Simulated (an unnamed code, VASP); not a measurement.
# PtCl2 in two plane-wave programs

One calculation is typed for both programs; each brings its own data sets. How far apart do they land? Of the first pair: The structure shown is the start of the unnamed-code relaxation below; VASP solves that cell, so the two are compared at the walk's first step.

Main program and level: unnamed code; plane waves, with VASP 6.6.1 beside it; LDA.

## 1. Set-up

The cell holds 3 atoms: 1 Pt and 2 Cl. Cell: a = 3.794 Å, b = 3.794 Å, c = 30.182 Å, α = 90.0°, β = 90.0°, γ = 120.0°. Vacuum lies along c. The height across the vacuum is the one that the program set for its solve, not the one typed.

## 2. The unnamed code: relaxation, LDA

The unnamed code runs on its default PAW (the set named soft_2) files.

The two programs are compared at the cell with which this relaxation starts, whose forces are those of its first step.

Contents of input.yaml:

```yaml
crystal:
  lattice:
    - [3.794, 0.0, 0.0]
    - [-1.897, 3.285700382, 0.0]
    - [0.0, 0.0, 19.191209593]
  atoms:
    - { symbol: Pt, position: [0.0, 0.0, 0.5] }
    - { symbol: Cl, position: [0.3333333333, 0.6666666667, 0.5831424819] }
    - { symbol: Cl, position: [0.6666666667, 0.3333333333, 0.4168575181] }
  periodic: [true, true, false]
kpoints:
  mp_grid: { grid: [6, 6, 1] }
hamiltonian:
  xc: lda
scf:
  occupations: { method: fermi_dirac, width: 0.02 }
relax:
  f_tol: 0.01
  max_steps: 80
  cell: {}
```

The run is started by

```console
$ dft run input.yaml --threads 4 --pin off --max-ram 14745MiB --backend cpu --events-out ev --progress --plain --runs-dir out
```

Numbers of over 12 decimals in the logs are rounded to 6 here.

The log of the run:

```text
Warning: crystal.periodic: the lattice vector that does not repeat stood 0.000° off the slab's normal, 19.191 Å along it as the deck builds it. The run solves the slab on a vector along the normal, 30.182 Å long, with every atom where it was (on the deck's vector they left 16.00 Å outside them, and the widest stretch free of ions among them is 1.60 Å). A fractional position that the run reports is one of the run's ce [...]
crystal.periodic: the lattice vector that does not repeat stood 0.000° off the slab's normal, 19.191 Å along it as the deck builds it. The run solves the slab on a vector along the normal, 30.182 Å long, with every atom where it was (on the deck's vector they left 16.00 Å outside them, and the widest stretch free of ions among them is 1.60 Å). A fractional position that the run reports is one of the run's cell, which [...]
Engine: dft, aarch64-unknown-linux-gnu
Pseudopotentials: kind: paw
Pseudopotential: Pt, paw, valence charge 18, recommended cutoff 420 eV (normal), Pt.paw
Pseudopotential: Cl, paw, valence charge 7, recommended cutoff 420 eV (normal), Cl.paw
Functional definition: SPW92
  exchange = slater_x
  correlation = pw_c
Crystal: 3 atoms, lattice volume = 376.252 Å³
Basis set: ecut = 420 eV, 7373 PW (Γ)
Bands: 20, of which v1, the nominal top of the filled ones, is band 16 counted from 1 (15 counted from 0)
Symmetry: 12 space group operations
Space group: P-3m1 (ITA 164), of the structure as read, at distance tolerance 7.2e-5 Å
k-points: 7 of 36
Non-local potential: Pt, projectors of the file, l = 0: 3, l = 1: 2, l = 2: 2, l = 3: 1
Non-local potential: Cl, projectors of the file, l = 0: 2, l = 1: 2, l = 2: 2
PAW form: soft (Blöchl's): semilocal exchange-correlation on the pseudo side does not see the compensation charge
PAW frozen core: Pt, regenerated for the run's functional, and the local potential with it (the file was generated under x = pbe(κ = 0.804, μ = 0.219515), c = pbe(β = 0.066725))
PAW frozen core: Cl, regenerated for the run's functional, and the local potential with it (the file was generated under x = pbe(κ = 0.804, μ = 0.219515), c = pbe(β = 0.066725))
PAW one-centre angular grid: Pt, 590 points (default); XC on 64 Gauss nodes
PAW one-centre angular grid: Cl, 110 points (default); XC on 64 Gauss nodes
Initial density: superposition of atomic densities (neutral atoms: chi_scale 0, normalization atom), corrected by the library's trained network
Initial wavefunctions: pseudopotential atomic-orbital guess
Functional: x = slater, c = lda
SCF iter   1: F=—  HF=-14331.782757 eV  |F-HF|=—  |Δ(HF+E_count)|=         —  Δρ=4.08e-3  dr2=6.91e-2  ethr=1.77e-3  ⟨swp⟩=14.0  Hψ=1177  notcnv=0
preconditioner: auto → LDOS  [metal: Δε(μ)=0.040 eV  Ē_g=8.730 eV  σ=0.020 eV  W_gap=0.46  n_scr=16 (ndim 8)  ℏωp=9.4 eV  f_vac=0.780  D(μ)=10.19/eV (n_scr^D=86)  β→1.0]
[...]
SCF iter   7: F=—  HF=-14332.830159 eV  |F-HF|=—  |Δ(HF+E_count)|=   7.87e-6  Δρ=8.22e-6  dr2=5.22e-7  ethr=2.37e-8  ⟨swp⟩=3.0  Hψ=329  notcnv=0
SCF iter   8: F=-14332.830160 eV  HF=-14332.830160 eV  |F-HF|=8.91e-8  |Δ(HF+E_count)|=   5.76e-7  Δρ=5.25e-6  dr2=1.36e-7  ethr=9.37e-10  ⟨swp⟩=6.7  Hψ=644  notcnv=0
SCF 6 converged in 8 iterations: F = -14332.830160 eV  dr2 = 1.36e-7
relax step   6: F+E_penalty+E_count = -14332.83015980 eV  Δ(F+E_penalty+E_count) = -1.030e-3 eV  max|allowed force component| = 3.901e-2 eV/Å  Δτ_max = 0.0666 Å  P = +0.260 N/m  Ω = 335.016 Å³  energy of the carried Pulay correction = +5.089e-4 eV  fix = [c, alpha, beta]  reactions: c +0.000 N/m  (8 SCF iters, dr2 threshold 3.00e-7 eV, accepted)
[...]
relax step   7: F+E_penalty+E_count = -14332.83325646 eV  Δ(F+E_penalty+E_count) = -3.097e-3 eV  max|allowed force component| = 7.491e-3 eV/Å  Δτ_max = 0.0256 Å  P = +0.099 N/m  Ω = 340.348 Å³  energy of the carried Pulay correction = +4.398e-4 eV  fix = [c, alpha, beta]  reactions: c +0.000 N/m  (8 SCF iters, dr2 threshold 9.72e-8 eV, accepted)
[...]
relax step   8: F+E_penalty+E_count = -14332.83354980 eV  Δ(F+E_penalty+E_count) = -2.933e-4 eV  max|allowed force component| = 3.705e-4 eV/Å  Δτ_max = 0.0107 Å  P = -0.006 N/m  Ω = 342.813 Å³  energy of the carried Pulay correction = +4.082e-4 eV  fix = [c, alpha, beta]  reactions: c -0.000 N/m  (8 SCF iters, dr2 threshold 1.42e-8 eV, accepted)
[...]
relax step   9: F+E_penalty+E_count = -14332.83297078 eV  Δ(F+E_penalty+E_count) = +5.790e-4 eV  max|allowed force component| = 2.163e-4 eV/Å  Δτ_max = 0.0000 Å  P = -0.002 N/m  Ω = 342.813 Å³  fix = [c, alpha, beta]  reactions: c -0.000 N/m  stress off target by 2.09e-3 N/m on what of the cell is left free  SCF on the basis re-selected at this cell (its energy is not comparable with the rows above)  (8 SCF iters)
basis re-selected at this cell: Δ(F+E_penalty+E_count) = +5.790e-4 eV, ΔP = +0.004 N/m vs the last step (what re-selecting the basis moved, of the pressure what is left beyond the Pulay correction that the steps carried, after the strain that the cell walked since its last selection, with what the two solves' SCF thresholds leave and, on support functions, any second-order correction that the steps lacked; it is no measure of the basis error at this ecutwfc). The dense FFT grid was sized anew with the basis: this SCF ran on 25×25×216 points, the steps before it on 27×27×216, so part of this shift can come from that change (see relax.cell in the input reference). [rest of the remark cut]
SCF converged after 8 iterations
Free energy (F): -14332.832971 eV
Harris-Foulkes:  -14332.832971 eV  (|F-HF|=4.00e-11)
Internal energy: -14332.822473 eV  (E = F + TS)
E sigma→0 (E₀):  -14332.827722 eV
Entropy (-TS):   -0.010497 eV (-3.499 meV/atom)
Fermi energy:    -5.343849 eV
--- Per-component energies (eV) ---
  E_band       = -831.772465
  E_kinetic    = 960.415647
  E_local      = -54968.259292  (includes V_loc(G=0)·N_el)
  E_nonlocal   = 270.472598
  E_hartree    = 26869.779113
  E_xc         = -469.784942
  E_vxc        = -542.462809  (∫ρ·V_xc dr)
  E_paw        = -10428.529149  (= ΣΔE_a)
  E_vpaw       = -291.497472  (= ΣTr[D̂ρ^β])
  E_aug_tail   = 0.000392  (compensation charges beyond the density's cutoff)
  E_ewald      = 23432.238306
  E_core_change = 0.844853  (= ΣΔE_core)
  E_smearing   = -0.010497  (= −TS)
  E_closure    = 0.000000  (closes the sum)
  Σ components = -14332.832971   (vs F -14332.832971, Δ=0.00e0)
--- Forces (eV/Å), atoms counted from 1 ---
  atom   1  Pt    -0.00000000    -0.00000000     0.00000000
  atom   2  Cl     0.00000000     0.00000000    -0.00021630
  atom   3  Cl     0.00000000     0.00000000     0.00021630
  max |Σ_I F_I| component: 5.42e-20 eV/Å
--- 2D stress c σ (N/m, compression-positive) ---
       -0.002090       0.000000       0.000000
        0.000000      -0.002090      -0.000000
        0.000000      -0.000000      -0.000000
  P = ½ c Tr σ = -0.0021 N/m
--- Relaxed structure (8 steps of the walk, 8 accepted, 1 SCFs on fresh bases) ---
  F+E_penalty+E_count = -14332.83297078 eV   max|allowed force component| = 2.163e-4 eV/Å   (the final SCF, on the basis selected at the relaxed cell)
  cell:  # Å, volume = 342.8128 Å³
    - [3.621481, 0, 0]
    - [-1.810740, 3.136294, 0]
    - [0, 0, 30.182419]
  atoms:
    - { symbol: Pt, position: [0, 0, 0.317920] }
    - { symbol: Cl, position: [0.333333, 0.666667, 0.360801] }
    - { symbol: Cl, position: [0.666667, 0.333333, 0.275040] }
```

It took 11 s on 4 threads of Arm Neoverse V1, shared host; peak memory 0.56 GiB.

## 3. VASP: single point, LDA, start cell, pair 1

The same cell, functional (in two slightly different forms), mesh and smearing now go to VASP, with its own data sets.

Lines of VASP's logs that name or quote its potential files are left out.

Contents of INCAR:

```
SYSTEM = PtCl2
PREC = Accurate
ENCUT = 400
EDIFF = 1E-06
NELM = 120
ISMEAR = -1
SIGMA = 0.02
LREAL = .FALSE.
ALGO = Normal
GGA = CA
NBANDS = 18
LASPH = .TRUE.
LORBIT = 11
LWAVE = .FALSE.
LCHARG = .FALSE.
ISIF = 2
LDIPOL = .TRUE.
IDIPOL = 3
DIPOL = 0.5 0.5 0.318
LVHAR = .TRUE.
GGA_COMPAT = .FALSE.
NELMDL = -8
```

Contents of POSCAR:

```
PtCl2
1.0
    3.7940000000      0.0000000000      0.0000000000
   -1.8970000000      3.2857000000      0.0000000000
    0.0000000000      0.0000000000     30.1824190000
Pt Cl
1 2
Direct
    0.0000000000      0.0000000000      0.3179203430
    0.3333333841      0.6666667681      0.3707857213
    0.6666666159      0.3333332319      0.2650549646
```

Contents of KPOINTS:

```
Automatic mesh
0
Gamma
6 6 1
0 0 0
```

The projector-augmented-wave data sets are Pt and Cl (LDA family, release 64).

The run is started by

```console
$ mpirun -np 1 vasp_std
```

The log of the run:

```text
[banner, memory and clock lines left out]
running    1 mpi-ranks, on    1 nodes
 distrk:  each k-point on    1 cores,    1 groups
 distr:  one band on    1 cores,    1 groups

 POSCAR found type information on POSCAR PtCl
 POSCAR found :  2 types and       3 ions
 LDA part: xc-table for (Slater(with rela. corr.)+CA(PZ))
 , standard interpolation
 POSCAR, INCAR and KPOINTS ok, starting setup
 FFT: planning ... GRIDC
 FFT: planning ... GRID_SOFT
 FFT: planning ... GRID
 WAVECAR not read
 entering main loop
       N       E                     dE             d eps       ncg     rms          rms(c)
DAV:   1     0.192908213398E+03    0.19291E+03   -0.64377E+03   252   0.749E+02
DAV:   2     0.156552060313E+02   -0.17725E+03   -0.17192E+03   454   0.156E+02
DAV:   3    -0.106710981457E+02   -0.26326E+02   -0.26107E+02   308   0.793E+01
DAV:   4    -0.112587168636E+02   -0.58762E+00   -0.58171E+00   350   0.139E+01
DAV:   5    -0.112679463298E+02   -0.92295E-02   -0.92251E-02   342   0.174E+00
DAV:   6    -0.112682585672E+02   -0.31224E-03   -0.31220E-03   356   0.323E-01
DAV:   7    -0.112682711651E+02   -0.12598E-04   -0.12598E-04   340   0.614E-02
DAV:   8    -0.112682717312E+02   -0.56606E-06   -0.56570E-06   356   0.132E-02    0.860E+00
DAV:   9    -0.108573830254E+02    0.41089E+00   -0.25012E+00   318   0.123E+01    0.738E+00
DAV:  10    -0.107569762709E+02    0.10041E+00   -0.39686E-01   286   0.630E+00    0.367E+00
DAV:  11    -0.107487625994E+02    0.82137E-02   -0.52737E-02   294   0.156E+00    0.492E-01
DAV:  12    -0.107483129527E+02    0.44965E-03   -0.17240E-03   326   0.282E-01    0.264E-01
DAV:  13    -0.107481943448E+02    0.11861E-03   -0.12581E-03   324   0.226E-01    0.660E-02
DAV:  14    -0.107482138257E+02   -0.19481E-04   -0.33307E-05   356   0.492E-02    0.371E-02
DAV:  15    -0.107482549412E+02   -0.41116E-04   -0.16933E-05   306   0.225E-02    0.370E-03
DAV:  16    -0.107482717260E+02   -0.16785E-04   -0.85733E-07   302   0.479E-03    0.224E-03
DAV:  17    -0.107482933507E+02   -0.21625E-04   -0.13391E-06   268   0.442E-03    0.980E-04
DAV:  18    -0.107483051853E+02   -0.11835E-04   -0.45336E-07   296   0.244E-03    0.604E-04
DAV:  19    -0.107483205115E+02   -0.15326E-04   -0.14461E-06   260   0.363E-03    0.513E-04
DAV:  20    -0.107483231182E+02   -0.26067E-05   -0.19834E-07   276   0.155E-03    0.466E-04
DAV:  21    -0.107483234536E+02   -0.33535E-06   -0.15948E-08   266   0.642E-04
   1 F= -.10748323E+02 E0= -.10740452E+02  d E =-.157422E-01
```

(Part 1 of 2 ends here.)

[Lines on the potential files, build, host, timing and source positions are cut from VASP's logs without a mark.]

[Logs are printed without paths, hosts, clocks, repeated set-up lines and the standing remarks that a program may print on its own settings, such as how far it seeks lower states.]

[Hosts, paths, dates, database ids (printed as entryN), source tags and the programs' standing remarks are cut or masked in the printed files.]

[VASP runs that did not converge can be left out without a line of their own.]
